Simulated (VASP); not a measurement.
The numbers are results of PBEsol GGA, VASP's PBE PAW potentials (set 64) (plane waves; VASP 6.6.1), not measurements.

The input files of a VASP run:

File KPOINTS:
```
K-points
0
gamma
9 9 3
0 0 0
```

File POSCAR:
```
C
1
    1.2307166190    -2.1316632198     0.0000000000
    1.2307166190     2.1316632198     0.0000000000
    0.0000000000     0.0000000000     7.1929605618
C
4
Direct
  0.0000000000   0.0000000000   0.2500000000
  0.0000000000   0.0000000000   0.7500000000
  0.3333330000   0.6666670000   0.2500000000
  0.6666670000   0.3333330000   0.7500000000
```

INCAR:
```
SYSTEM = C
PREC = Accurate; ENCUT = 650; LREAL = .False.
LASPH = .True.
EDIFF = 1E-7; NELM = 100; ALGO = Normal
ISMEAR = 0; SIGMA = 0.05
GGA = PS
IBRION = 6; NSW = 1; ISIF = 3
POTIM = 0.015; NFREE = 2
LWAVE = .False.; LCHARG = .False.
```

POTCAR, in this order: C (PBE.64 set). Program: vasp_std.

The run wrote:

### OUTCAR
```
 ion  position               nearest neighbor table
   1  0.000  0.000  0.250-   3 1.42   3 1.42   3 1.42
   2  0.000  0.000  0.750-   4 1.42   4 1.42   4 1.42
   3  0.333  0.667  0.250-   1 1.42   1 1.42   1 1.42
   4  0.667  0.333  0.750-   2 1.42   2 1.42   2 1.42
  LATTYP: Found a hexagonal cell.
 ALAT       =     2.4614328102
 C/A-ratio  =     2.9222656544
 Subroutine PRICEL returns:
 Original cell was already a primitive cell.
 Subroutine GETGRP returns: Found 24 space group operations
The static configuration has the point symmetry D_3d.
 The point group associated with its full space group is D_6h.
The dynamic configuration has the point symmetry D_3d.
 Subroutine INISYM returns: Found 24 space group operations
 Subroutine IBZKPT returns following result:
 Found     24 irreducible k-points:

 Following reciprocal coordinates:
            Coordinates               Weight
  0.000000  0.000000  0.000000      1.000000
  0.111111  0.000000  0.000000      6.000000
  0.222222  0.000000  0.000000      6.000000
  0.333333  0.000000  0.000000      6.000000
  0.444444  0.000000  0.000000      6.000000
...
```

**OSZICAR**
```
...
DAV:   1    -0.385778523615E+02   -0.51103E-03   -0.60076E-01  1724   0.658E+00    0.391E-01
DAV:   2    -0.385780204665E+02   -0.16811E-03   -0.16372E-02  1988   0.107E+00    0.237E-01
DAV:   3    -0.385773272708E+02    0.69320E-03   -0.86379E-04  2072   0.278E-01    0.192E-02
DAV:   4    -0.385773364984E+02   -0.92276E-05   -0.39074E-05  2084   0.557E-02    0.110E-02
DAV:   5    -0.385773412329E+02   -0.47345E-05   -0.50758E-06  2000   0.178E-02    0.126E-03
DAV:   6    -0.385773412481E+02   -0.15205E-07   -0.76484E-08  1552   0.256E-03
  13 F= -.38577341E+02 E0= -.38576706E+02  d E =-.126952E-02
       N       E                     dE             d eps       ncg     rms          rms(c)
DAV:   1    -0.385714095454E+02    0.59317E-02   -0.79035E-01  2140   0.853E+00    0.247E-01
DAV:   2    -0.385721422087E+02   -0.73266E-03   -0.15943E-02  2492   0.117E+00    0.155E-01
DAV:   3    -0.385717240703E+02    0.41814E-03   -0.84674E-04  2440   0.287E-01    0.381E-02
DAV:   4    -0.385717209551E+02    0.31152E-05   -0.13326E-04  2604   0.119E-01    0.224E-02
DAV:   5    -0.385717126679E+02    0.82872E-05   -0.12164E-05  2548   0.444E-02    0.108E-02
DAV:   6    -0.385717101068E+02    0.25611E-05   -0.96172E-06  2448   0.291E-02    0.193E-03
DAV:   7    -0.385717101144E+02   -0.75704E-08   -0.75021E-07  2524   0.737E-03
  14 F= -.38571710E+02 E0= -.38571021E+02  d E =-.137841E-02
       N       E                     dE             d eps       ncg     rms          rms(c)
DAV:   1    -0.385736133798E+02   -0.19033E-02   -0.13058E+00  2144   0.968E+00    0.348E-01
DAV:   2    -0.385725731566E+02    0.10402E-02   -0.12968E-02  2520   0.994E-01    0.201E-01
DAV:   3    -0.385716916796E+02    0.88148E-03   -0.23502E-03  2432   0.445E-01    0.250E-02
DAV:   4    -0.385717123474E+02   -0.20668E-04   -0.23708E-04  2500   0.124E-01    0.179E-02
DAV:   5    -0.385717111428E+02    0.12046E-05   -0.36983E-06  2556   0.238E-02    0.119E-02
DAV:   6    -0.385717100055E+02    0.11373E-05   -0.26326E-06  2468   0.172E-02    0.109E-03
DAV:   7    -0.385717100264E+02   -0.20902E-07   -0.27709E-07  2392   0.470E-03
  15 F= -.38571710E+02 E0= -.38571021E+02  d E =-.137841E-02
       N       E                     dE             d eps       ncg     rms          rms(c)
DAV:   1    -0.385781306950E+02   -0.64207E-02   -0.10118E+00   768   0.897E+00    0.199E-01
DAV:   2    -0.385773258463E+02    0.80485E-03   -0.88058E-03   980   0.886E-01    0.122E-01
DAV:   3    -0.385759870165E+02    0.13388E-02   -0.56832E-04   908   0.287E-01    0.550E-02
DAV:   4    -0.385756699623E+02    0.31705E-03   -0.15695E-04   940   0.155E-01    0.175E-02
DAV:   5    -0.385755337075E+02    0.13625E-03   -0.38500E-05   940   0.581E-02    0.735E-03
DAV:   6    -0.385754413644E+02    0.92343E-04   -0.78840E-06   976   0.258E-02    0.235E-03
DAV:   7    -0.385754219190E+02    0.19445E-04   -0.96986E-07   920   0.898E-03    0.632E-04
DAV:   8    -0.385754177048E+02    0.42142E-05   -0.57250E-08   632   0.227E-03    0.177E-04
DAV:   9    -0.385754169601E+02    0.74468E-06   -0.10529E-08   596   0.946E-04    0.617E-05
DAV:  10    -0.385754166642E+02    0.29588E-06   -0.27091E-09   576   0.463E-04    0.253E-05
DAV:  11    -0.385754166483E+02    0.15906E-07   -0.67109E-10   560   0.226E-04
  16 F= -.38575417E+02 E0= -.38574728E+02  d E =-.137664E-02
       N       E                     dE             d eps       ncg     rms          rms(c)
DAV:   1    -0.385757344811E+02   -0.31782E-03   -0.17332E+00   744   0.118E+01    0.262E-01
DAV:   2    -0.385756638481E+02    0.70633E-04   -0.11937E-02   864   0.108E+00    0.156E-01
DAV:   3    -0.385754186068E+02    0.24524E-03   -0.88643E-04   932   0.335E-01    0.441E-02
DAV:   4    -0.385754307846E+02   -0.12178E-04   -0.20662E-04   956   0.169E-01    0.306E-02
DAV:   5    -0.385754158959E+02    0.14889E-04   -0.19975E-05   896   0.714E-02    0.103E-02
DAV:   6    -0.385754165917E+02   -0.69585E-06   -0.77750E-06   924   0.238E-02    0.266E-03
DAV:   7    -0.385754166355E+02   -0.43777E-07   -0.23770E-07   836   0.507E-03
  17 F= -.38575417E+02 E0= -.38574728E+02  d E =-.137663E-02
       N       E                     dE             d eps       ncg     rms          rms(c)
DAV:   1    -0.385718093974E+02    0.36072E-02   -0.10142E+00  2020   0.957E+00    0.202E-01
DAV:   2    -0.385721101283E+02   -0.30073E-03   -0.10529E-02  2508   0.914E-01    0.126E-01
DAV:   3    -0.385717268967E+02    0.38323E-03   -0.79918E-04  2452   0.274E-01    0.219E-02
DAV:   4    -0.385717264127E+02    0.48401E-06   -0.12703E-04  2540   0.934E-02    0.137E-02
DAV:   5    -0.385717223938E+02    0.40189E-05   -0.53404E-06  2488   0.266E-02    0.878E-03
DAV:   6    -0.385717168598E+02    0.55339E-05   -0.96501E-06  2528   0.290E-02    0.121E-03
DAV:   7    -0.385717167358E+02    0.12409E-06   -0.10889E-06  2468   0.837E-03    0.874E-04
DAV:   8    -0.385717162441E+02    0.49164E-06   -0.60493E-07  2516   0.691E-03    0.411E-04
DAV:   9    -0.385717161256E+02    0.11849E-06   -0.25691E-07  2480   0.450E-03    0.413E-04
DAV:  10    -0.385717161065E+02    0.19100E-07   -0.52554E-08  1680   0.223E-03
  18 F= -.38571716E+02 E0= -.38571031E+02  d E =-.137018E-02
       N       E                     dE             d eps       ncg     rms          rms(c)
DAV:   1    -0.385736421269E+02   -0.19260E-02   -0.13116E+00  2148   0.969E+00    0.348E-01
DAV:   2    -0.385725824207E+02    0.10597E-02   -0.13019E-02  2524   0.994E-01    0.201E-01
DAV:   3    -0.385717028076E+02    0.87961E-03   -0.23085E-03  2452   0.445E-01    0.330E-02
DAV:   4    -0.385717247725E+02   -0.21965E-04   -0.28298E-04  2472   0.151E-01    0.250E-02
DAV:   5    -0.385717171211E+02    0.76515E-05   -0.11562E-05  2508   0.436E-02    0.136E-02
DAV:   6    -0.385717161411E+02    0.97999E-06   -0.66251E-06  2472   0.235E-02    0.263E-03
DAV:   7    -0.385717160967E+02    0.44323E-07   -0.43016E-07  2456   0.593E-03
  19 F= -.38571716E+02 E0= -.38571031E+02  d E =-.137019E-02
       N       E                     dE             d eps       ncg     rms          rms(c)
DAV:   1    -0.385734983264E+02   -0.17822E-02   -0.10071E+00   744   0.898E+00    0.198E-01
DAV:   2    -0.385744145131E+02   -0.91619E-03   -0.90760E-03   956   0.899E-01    0.121E-01
DAV:   3    -0.385750830621E+02   -0.66855E-03   -0.68450E-04   900   0.285E-01    0.268E-02
DAV:   4    -0.385752368665E+02   -0.15380E-03   -0.15263E-04   936   0.127E-01    0.202E-02
DAV:   5    -0.385752984209E+02   -0.61554E-04   -0.16912E-05   928   0.528E-02    0.723E-03
DAV:   6    -0.385753776425E+02   -0.79222E-04   -0.81573E-06   944   0.264E-02    0.214E-03
DAV:   7    -0.385753929695E+02   -0.15327E-04   -0.10352E-06   940   0.835E-03    0.910E-04
DAV:   8    -0.385753971167E+02   -0.41472E-05   -0.45972E-08   620   0.215E-03    0.273E-04
DAV:   9    -0.385753983004E+02   -0.11837E-05   -0.12687E-08   600   0.103E-03    0.728E-05
DAV:  10    -0.385753984933E+02   -0.19281E-06   -0.30866E-09   572   0.486E-04    0.333E-05
DAV:  11    -0.385753985110E+02   -0.17756E-07   -0.75023E-10   564   0.238E-04
  20 F= -.38575399E+02 E0= -.38574710E+02  d E =-.137664E-02
       N       E                     dE             d eps       ncg     rms          rms(c)
DAV:   1    -0.385757849689E+02   -0.38648E-03   -0.17319E+00   744   0.118E+01    0.261E-01
DAV:   2    -0.385756489378E+02    0.13603E-03   -0.11473E-02   864   0.106E+00    0.156E-01
DAV:   3    -0.385753886357E+02    0.26030E-03   -0.92679E-04   920   0.330E-01    0.356E-02
DAV:   4    -0.385754036080E+02   -0.14972E-04   -0.21173E-04   904   0.137E-01    0.215E-02
DAV:   5    -0.385753983441E+02    0.52639E-05   -0.71753E-06   980   0.513E-02    0.103E-02
DAV:   6    -0.385753984052E+02   -0.61111E-07   -0.35628E-06   880   0.193E-02    0.220E-03
DAV:   7    -0.385753984979E+02   -0.92736E-07   -0.38195E-07   932   0.593E-03
  21 F= -.38575398E+02 E0= -.38574710E+02  d E =-.137664E-02
```

OUTCAR:
```
------------------------ aborting loop because EDIFF is reached ----------------------------------------
  FORCE on cell =-STRESS in cart. coord.  units (eV):
  Direction    XX          YY          ZZ          XY          YZ          ZX
  --------------------------------------------------------------------------------------
  Total       -0.1710641     -0.1710640     -0.1178267     -0.0000000      0.0000000     -0.0000000
  in kB       -7.2619821     -7.2619787     -5.0019578     -0.0000000      0.0000000     -0.0000000
  external PRESSURE =      -6.5086396 kB  Pullay stress =       0.0000000 kB
  volume of cell :       37.74
      direct lattice vectors                 reciprocal lattice vectors
     1.230716619 -2.131663220  0.000000000     0.406267367 -0.234558628  0.000000000
     1.230716619  2.131663220  0.000000000     0.406267367  0.234558628  0.000000000
     0.000000000  0.000000000  7.192960562     0.000000000  0.000000000  0.139024813
 POSITION                                       TOTAL-FORCE (eV/Angst)
 -----------------------------------------------------------------------------------
      0.00000      0.00000      1.79824         0.000000      0.000000     -0.250131
      0.00000      0.00000      5.39472        -0.000000     -0.000000     -0.001454
      1.23072      0.71056      1.78324        -0.000000     -0.000000      0.252076
      1.23072     -0.71056      5.39472         0.000000     -0.000000     -0.000491
 -----------------------------------------------------------------------------------
    total drift:                               -0.000000      0.000000     -0.000051
  FREE ENERGIE OF THE ION-ELECTRON SYSTEM (eV)
  ---------------------------------------------------
  free  energy   TOTEN  =       -38.5753984979 eV

  energy  without entropy=      -38.5740218615  energy(sigma->0) =      -38.57471018

   1 f  =   44.990054 THz   282.680849 2PiTHz 1500.706679 cm-1   186.063831 meV
             X         Y         Z           dx          dy          dz
      0.000000  0.000000  1.798240     0.500002   -0.000000   -0.000000
      0.000000  0.000000  5.394720     0.500002   -0.000000   -0.000000
      1.230717  0.710556  1.798240    -0.499998    0.000000    0.000000
      1.230717 -0.710556  5.394720    -0.499998    0.000000   -0.000000

   2 f  =   44.990044 THz   282.680783 2PiTHz 1500.706331 cm-1   186.063788 meV
             X         Y         Z           dx          dy          dz
      0.000000  0.000000  1.798240    -0.000000   -0.500002    0.000000
      0.000000  0.000000  5.394720    -0.000000   -0.500002    0.000000
      1.230717  0.710556  1.798240     0.000000    0.499998   -0.000000
      1.230717 -0.710556  5.394720     0.000000    0.499998   -0.000000

   3 f  =   44.949680 THz   282.427168 2PiTHz 1499.359927 cm-1   185.896855 meV
             X         Y         Z           dx          dy          dz
      0.000000  0.000000  1.798240     0.500240    0.000000    0.000000
      0.000000  0.000000  5.394720    -0.500240   -0.000000    0.000000
      1.230717  0.710556  1.798240    -0.499760   -0.000000   -0.000000
      1.230717 -0.710556  5.394720     0.499760    0.000000    0.000000

   4 f  =   44.949669 THz   282.427102 2PiTHz 1499.359579 cm-1   185.896812 meV
             X         Y         Z           dx          dy          dz
      0.000000  0.000000  1.798240     0.000000   -0.500240   -0.000000
      0.000000  0.000000  5.394720    -0.000000    0.500240    0.000000
      1.230717  0.710556  1.798240    -0.000000    0.499760   -0.000000
      1.230717 -0.710556  5.394720     0.000000   -0.499760    0.000000

   5 f  =   26.124648 THz   164.146007 2PiTHz  871.424468 cm-1   108.042815 meV
             X         Y         Z           dx          dy          dz
      0.000000  0.000000  1.798240     0.000000   -0.000000   -0.499997
      0.000000  0.000000  5.394720     0.000000    0.000000   -0.499997
      1.230717  0.710556  1.798240     0.000000    0.000000    0.500003
      1.230717 -0.710556  5.394720     0.000000    0.000000    0.500003

   6 f  =   26.014278 THz   163.452532 2PiTHz  867.742925 cm-1   107.586362 meV
             X         Y         Z           dx          dy          dz
      0.000000  0.000000  1.798240     0.000000    0.000000   -0.497596
      0.000000  0.000000  5.394720     0.000000   -0.000000    0.497596
      1.230717  0.710556  1.798240     0.000000   -0.000000    0.502392
      1.230717 -0.710556  5.394720     0.000000   -0.000000   -0.502392

   7 f  =    1.406596 THz     8.837906 2PiTHz   46.919007 cm-1     5.817213 meV
             X         Y         Z           dx          dy          dz
      0.000000  0.000000  1.798240    -0.000000   -0.000000   -0.502392
      0.000000  0.000000  5.394720    -0.000000   -0.000000    0.502392
      1.230717  0.710556  1.798240    -0.000000   -0.000000   -0.497596
      1.230717 -0.710556  5.394720    -0.000000   -0.000000    0.497596

   8 f/i=    0.000172 THz     0.001078 2PiTHz    0.005722 cm-1     0.000709 meV
             X         Y         Z           dx          dy          dz
      0.000000  0.000000  1.798240     0.402128   -0.297139    0.000010
      0.000000  0.000000  5.394720     0.402128   -0.297139    0.000010
      1.230717  0.710556  1.798240     0.402131   -0.297141    0.000010
      1.230717 -0.710556  5.394720     0.402131   -0.297141    0.000010

   9 f/i=    0.000172 THz     0.001078 2PiTHz    0.005722 cm-1     0.000709 meV
             X         Y         Z           dx          dy          dz
      0.000000  0.000000  1.798240     0.297139    0.402128   -0.000003
      0.000000  0.000000  5.394720     0.297139    0.402128   -0.000003
      1.230717  0.710556  1.798240     0.297141    0.402131   -0.000003
      1.230717 -0.710556  5.394720     0.297141    0.402131   -0.000003

  10 f/i=    0.000179 THz     0.001123 2PiTHz    0.005963 cm-1     0.000739 meV
             X         Y         Z           dx          dy          dz
      0.000000  0.000000  1.798240    -0.000006    0.000009    0.500003
      0.000000  0.000000  5.394720    -0.000006    0.000009    0.500003
      1.230717  0.710556  1.798240    -0.000006    0.000009    0.499997
      1.230717 -0.710556  5.394720    -0.000006    0.000009    0.499997

  11 f/i=    0.847796 THz     5.326860 2PiTHz   28.279431 cm-1     3.506201 meV
             X         Y         Z           dx          dy          dz
      0.000000  0.000000  1.798240     0.000000    0.499760   -0.000000
      0.000000  0.000000  5.394720    -0.000000   -0.499760   -0.000000
      1.230717  0.710556  1.798240     0.000000    0.500240   -0.000000
      1.230717 -0.710556  5.394720    -0.000000   -0.500240   -0.000000

  12 f/i=    0.847796 THz     5.326861 2PiTHz   28.279438 cm-1     3.506202 meV
             X         Y         Z           dx          dy          dz
      0.000000  0.000000  1.798240     0.499760   -0.000000    0.000000
      0.000000  0.000000  5.394720    -0.499760    0.000000    0.000000
      1.230717  0.710556  1.798240     0.500240   -0.000000    0.000000
      1.230717 -0.710556  5.394720    -0.500240    0.000000    0.000000

...
```
(Selected blocks of OUTCAR.)

Without a dispersion term in the relaxation, distances and binding between the weakly bound layers, chains or molecules are unreliable, and so is what depends on them.

The compound is C in the graphite structure. It was relaxed first, which changed the volume by +7 %.
